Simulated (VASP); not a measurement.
# SbW (Fm-3m) in VASP: notebook

Runs on SbW. Level: PBE. Tasks: single point, relaxation of cell and atoms.

Program: VASP 6.6.1. These are calculated values, not measurements. Logs are shortened: lines on timing, memory, paths and dates and some standing lists are left out, and cuts for length are marked.

### Step 1. The cell of the first run

The structure is cubic, space group Fm-3m (No. 225). The conventional cell has a = 5.559 Å, b = 5.559 Å, c = 5.559 Å, α = 90.00°, β = 90.00°, γ = 90.00°. Sb (site symmetry m-3m) has 6 W at 2.78 Å within 3.7 Å. W (site symmetry m-3m) has 6 Sb at 2.78 Å within 3.7 Å.

### Step 2. Single point, PBE

Input file INCAR:

```
SYSTEM = SbW
PREC     = Accurate       ! precision mode
ENCUT    = 500            ! plane-wave cutoff, eV
EDIFF    = 1E-6           ! SCF threshold, eV
ISMEAR   = -1             ! smearing method
SIGMA    = 0.15           ! smearing width, eV
LREAL    = .FALSE.        ! projectors in reciprocal space
LASPH    = .TRUE.         ! aspherical terms in the spheres
NELM     = 120            ! most SCF steps
ALGO     = Normal         ! electronic algorithm
ISIF     = 2              ! what is computed and relaxed
LWAVE    = .FALSE.        ! write WAVECAR
LCHARG   = .FALSE.        ! write CHGCAR
GGA      = PE             ! functional
NBANDS   = 16             ! bands
GGA_COMPAT= .FALSE.
```

Input file KPOINTS:

```
Automatic mesh
0
G
  14 14 14
  0 0 0
```

Input file POSCAR:

```
SbW
1.0
    0.0000000000      2.7795224572      2.7795224572
    2.7795224572      0.0000000000      2.7795224572
    2.7795224572      2.7795224572      0.0000000000
Sb W
1 1
Direct
    0.5000000000      0.5000000000      0.5000000000
    0.0000000000      0.0000000000      0.0000000000
```

Potentials or basis: VASP PAW PBE potentials, release 64 (Sb, W_sv).

On the command line:

```sh
$ cat potpaw_PBE.64/Sb/POTCAR potpaw_PBE.64/W_sv/POTCAR > POTCAR
$ mpirun -np 1 vasp_std > vasp.out
```

OUTCAR:

```text
SYSTEM = SbW
   PREC = Accurate
   ENCUT = 500
   EDIFF = 1E-6
   ISMEAR = -1
   LREAL = .FALSE.
   LASPH = .TRUE.
   NELM = 120
   ISIF = 2
   GGA = PE

 ion  position               nearest neighbor table
   1  0.500  0.500  0.500-   2 2.78   2 2.78   2 2.78   2 2.78   2 2.78   2 2.78
   2  0.000  0.000  0.000-   1 2.78   1 2.78   1 2.78   1 2.78   1 2.78   1 2.78

  LATTYP: Found a face centered cubic cell.
 ALAT       =     5.5590449144

  Lattice vectors:

 A1 = (   0.0000000000,   2.7795224572,   2.7795224572)
 A2 = (   2.7795224572,   0.0000000000,   2.7795224572)
 A3 = (   2.7795224572,   2.7795224572,   0.0000000000)

Analysis of symmetry for initial positions (statically):
=====================================================================
 Subroutine PRICEL returns:
 Original cell was already a primitive cell.

 Routine SETGRP: Setting up the symmetry group for a
 face centered cubic supercell.

 Subroutine GETGRP returns: Found 48 space group operations
 (whereof 48 operations were pure point group operations)
 out of a pool of 48 trial point group operations.

The static configuration has the point symmetry O_h .

Analysis of symmetry for dynamics (positions and initial velocities):
=====================================================================
 Subroutine PRICEL returns:
 Original cell was already a primitive cell.

 Routine SETGRP: Setting up the symmetry group for a
 face centered cubic supercell.

 Subroutine GETGRP returns: Found 48 space group operations
 (whereof 48 operations were pure point group operations)
 out of a pool of 48 trial point group operations.

The dynamic configuration has the point symmetry O_h .

 Subroutine INISYM returns: Found 48 space group operations
 (whereof 48 operations are pure point group operations),
 and found     1 'primitive' translations

----------------------------------------------------------------------------------------

                                     Primitive cell

  volume of cell :      42.9478

  direct lattice vectors                    reciprocal lattice vectors
     0.000000000  2.779522457  2.779522457    -0.179887016  0.179887016  0.179887016
     2.779522457  0.000000000  2.779522457     0.179887016 -0.179887016  0.179887016
     2.779522457  2.779522457  0.000000000     0.179887016  0.179887016 -0.179887016

  length of vectors
     3.930838356  3.930838356  3.930838356     0.311573451  0.311573451  0.311573451

  position of ions in fractional coordinates (direct lattice)
     0.500000000  0.500000000  0.500000000
     0.000000000  0.000000000  0.000000000

  ion indices of the primitive-cell ions
   primitive index   ion index
                 1           1
                 2           2

----------------------------------------------------------------------------------------

 KPOINTS: Automatic mesh

Automatic generation of k-mesh.
 Grid dimensions read from file:
 generate k-points for:   14   14   14

 Generating k-lattice:

  Cartesian coordinates                     Fractional coordinates (reciprocal lattice)
    -0.012849073  0.012849073  0.012849073     0.071428571  0.000000000  0.000000000
     0.012849073 -0.012849073  0.012849073     0.000000000  0.071428571  0.000000000
     0.012849073  0.012849073 -0.012849073     0.000000000  0.000000000  0.071428571

  Length of vectors
     0.022255246  0.022255246  0.022255246

  Shift w.r.t. Gamma in fractional coordinates (k-lattice)
     0.000000000  0.000000000  0.000000000

 Subroutine IBZKPT returns following result:
 ===========================================

 Found    104 irreducible k-points:

 Following reciprocal coordinates:
            Coordinates               Weight
  0.000000  0.000000  0.000000      1.000000
  0.071429  0.000000  0.000000      8.000000
  0.142857  0.000000  0.000000      8.000000
  0.214286  0.000000  0.000000      8.000000
  0.285714  0.000000  0.000000      8.000000
  0.357143  0.000000  0.000000      8.000000
[... 16 lines left out ...]
  0.214286  0.142857  0.000000     24.000000
  0.285714  0.142857  0.000000     24.000000
 [... further k-points ...]
   k-points           NKPTS =    104   k-points in BZ     NKDIM =    104   number of bands    NBANDS=     16
   number of dos      NEDOS =    301   number of ions     NIONS =      2
   total plane-waves  NPLWV =  27000
   dimension x,y,z NGX =    30 NGY =   30 NGZ =   30
   dimension x,y,z NGXF=    60 NGYF=   60 NGZF=   60
   ions per type =               1   1
   NGX,Y,Z   is equivalent  to a cutoff of  12.69, 12.69, 12.69 a.u.
   NGXF,Y,Z  is equivalent  to a cutoff of  25.38, 25.38, 25.38 a.u.
 SYSTEM =  SbW
   PREC   = accura    normal or accurate (medium, high low for compatibility)
   ISTART =      0    job   : 0-new  1-cont  2-samecut
   ICHARG =      2    charge: 1-file 2-atom 10-const
   ISPIN  =      1    spin polarized calculation?
   LNONCOLLINEAR =      F non collinear calculations
   LSORBIT =      F    spin-orbit coupling
   LASPH  =      T    aspherical Exc in radial PAW
   ENCUT  =  500.0 eV  36.75 Ry    6.06 a.u.   7.17  7.17  7.17*2*pi/ulx,y,z
   NELM   =    120;   NELMIN=  2; NELMDL= -5     # of ELM steps
   EDIFF  = 0.1E-05   stopping-criterion for ELM
   LREAL  =      F    real-space projection
   EDIFFG = 0.1E-04   stopping-criterion for IOM
   NSW    =      0    number of steps for IOM
   IBRION =     -1    ionic relax: 0-MD 1-quasi-New 2-CG
   NFREE  =      0    steps in history (QN), initial steepest desc. (CG)
   ISIF   =      2    stress and relaxation
   ISYM   =      2    0-nonsym 1-usesym 2-fastsym
   POTIM  = 0.5000    time-step for ionic-motion
   TEBEG  =    0.0;   TEEND  =   0.0 temperature during run
   PSTRESS=    0.0 pullay stress
   NELECT =      19.0000    total number of electrons
   NUPDOWN=      -1.0000    fix difference up-down
   EMIN   =  10.00;   EMAX   =-10.00  energy-range for DOS
   EFERMI =   0.00;   METHOD = LEGACY
   ISMEAR =    -1;   SIGMA  =   0.15  broadening in eV -4-tet -1-fermi 0-gaus
   EFERMI_NEDOS =   21; number of points for ismear=-14 and -15
   IALGO  =     38    algorithm
   IMIX   =      4    mixing-type and parameters
     AMIX     =   0.40;   BMIX     =  1.00
     AMIX_MAG =   1.60;   BMIX_MAG =  1.00
  volume/ion in A,a.u.               =      21.47       144.91
  Fermi-wavevector in a.u.,A,eV,Ry     =   1.247419  2.357281 21.171418  1.556055
  Thomas-Fermi vector in A             =   2.381552
   LORBIT       =      0    0 simple, 1 ext, 2 COOP (PROOUT), +10 PAW based schemes
   GGA     = PE    functional components
   LHFCALC =     F    Hartree Fock is set to
   AEXX    =    0.0000 exact exchange contribution
   IVDW    =     0    specifies the selected vdW correction
   LEPSILON=     F    determine dielectric tensor
   LRPA    =     F    only Hartree local field effects (RPA)
 non-spin polarized calculation
  energy-cutoff  :      500.00
  volume of cell :       42.95
 maximum number of plane-waves:      1106
 NGX is ok and might be reduce to    30
   NGX = 15   NGY = 15   NGZ = 15

 number of electron      19.0000002 magnetization

 Free energy of the ion-electron system (eV)
  ---------------------------------------------------
  ext. energy  EPLUGINS =         0.00000000
  ---------------------------------------------------
  free energy    TOTEN  =       -14.49339117 eV

  energy without entropy =      -14.25183617  energy(sigma->0) =      -14.37261367

 E-fermi :   9.6366     XC(G=0): -11.4784

 val. band max:        9.6357748983   @ k =  -0.4286   0.1429   0.0714
 cond. band min:       9.6434803133   @ k =   0.4286   0.0714   0.0000
 fundamental gap:      0.0077054150
 Fermi energy:         9.6366493148

 k-point     1 :       0.0000    0.0000    0.0000
  band No.  band energies     occupation
      1     -64.6440      2.00000
      2     -28.8750      2.00000
      3     -28.8750      2.00000
      4     -28.8750      2.00000
      5      -2.8530      2.00000
      6       8.1509      1.99990
[... 8 lines left out ...]
     15      16.4074      0.00000
     16      21.0590      0.00000

 k-point     2 :       0.0714    0.0000    0.0000
  band No.  band energies     occupation
      1     -64.6440      2.00000
      2     -28.8771      2.00000
      3     -28.8750      2.00000
      4     -28.8750      2.00000
      5      -2.7726      2.00000
      6       7.9021      1.99998
[... 8 lines left out ...]
     15      16.5407      0.00000
     16      20.0029      0.00000

 k-point     3 :       0.1429    0.0000    0.0000
  band No.  band energies     occupation
      1     -64.6438      2.00000
      2     -28.8829      2.00000
      3     -28.8750      2.00000
      4     -28.8750      2.00000
      5      -2.5342      2.00000
      6       7.1706      2.00000
[... 8 lines left out ...]
     15      16.8554      0.00000
     16      19.0130      0.00000

 k-point     4 :       0.2143    0.0000    0.0000
  band No.  band energies     occupation
      1     -64.6437      2.00000
      2     -28.8914      2.00000
      3     -28.8751      2.00000
      4     -28.8751      2.00000
      5      -2.1475      2.00000
      6       6.1259      2.00000
[... 8 lines left out ...]
     15      17.8436      0.00000
     16      18.6008      0.00000
[... 324 lines left out ...]
 k-point    22 :       0.1429    0.1429    0.0000
  band No.  band energies     occupation
      1     -64.6438      2.00000
      2     -28.8805      2.00000
      3     -28.8778      2.00000
      4     -28.8778      2.00000
      5      -2.4401      2.00000
      6       6.6206      2.00000
[... 8 lines left out ...]
     15      17.1650      0.00000
     16      17.9137      0.00000

 k-point    23 :       0.2143    0.1429    0.0000
  band No.  band energies     occupation
      1     -64.6437      2.00000
      2     -28.8862      2.00000
      3     -28.8789      2.00000
      4     -28.8777      2.00000
      5      -2.1718      2.00000
      6       5.9861      2.00000
[... 8 lines left out ...]
     15      17.3155      0.00000
     16      18.1081      0.00000

 k-point    24 :       0.2857    0.1429    0.0000
  band No.  band energies     occupation
      1     -64.6435      2.00000
      2     -28.8944      2.00000
      3     -28.8796      2.00000
      4     -28.8776      2.00000
      5      -1.7729      2.00000
      6       5.2956      2.00000
[... 8 lines left out ...]
     15      17.1067      0.00000
     16      18.6803      0.00000

 [... further k-points ...]

------------------------ aborting loop because EDIFF is reached ----------------------------------------

  FORCE on cell =-STRESS in cart. coord.  units (eV):
  Direction    XX          YY          ZZ          XY          YZ          ZX
  --------------------------------------------------------------------------------------
  -------------------------------------------------------------------------------------
  Total        0.0031598      0.0031598      0.0031598      0.0000000      0.0000000      0.0000000
  in kB        0.1178789      0.1178789      0.1178789      0.0000000      0.0000000      0.0000000
  external PRESSURE =       0.1178789 kB  Pullay stress =       0.0000000 kB

 VOLUME and BASIS-vectors are now :
 -----------------------------------------------------------------------------
  energy-cutoff  :      500.00
  volume of cell :       42.95
      direct lattice vectors                 reciprocal lattice vectors
     0.000000000  2.779522457  2.779522457    -0.179887016  0.179887016  0.179887016
     2.779522457  0.000000000  2.779522457     0.179887016 -0.179887016  0.179887016
     2.779522457  2.779522457  0.000000000     0.179887016  0.179887016 -0.179887016

 POSITION                                       TOTAL-FORCE (eV/Angst)
 -----------------------------------------------------------------------------------
      2.77952      2.77952      2.77952        -0.000000      0.000000     -0.000000
      0.00000      0.00000      0.00000         0.000000     -0.000000      0.000000
 -----------------------------------------------------------------------------------
    total drift:                               -0.000000      0.000000      0.000000

  FREE ENERGIE OF THE ION-ELECTRON SYSTEM (eV)
  ---------------------------------------------------
  free  energy   TOTEN  =       -14.4933911692 eV

  energy  without entropy=      -14.2518361655  energy(sigma->0) =      -14.37261367
```

Wall time 48 s (1 thread of Intel Xeon (Emerald Rapids), shared host); peak memory 0.22 GiB.

What came out:

* Free energy: -14.4934 eV
* Pressure: 0.0 GPa
* Band gap on the k mesh: zero (an odd number of electrons rules out a gap without spin polarisation)

Caveat: spin-orbit coupling is left out, which moves the levels of the heavy elements; an odd number of electrons without spin polarisation forces a metal; a magnetic or distorted state may lie lower.

(Part 1 of 2 ends here.)

The gap in the log of VASP goes by the Fermi energy; the results here count the filled bands.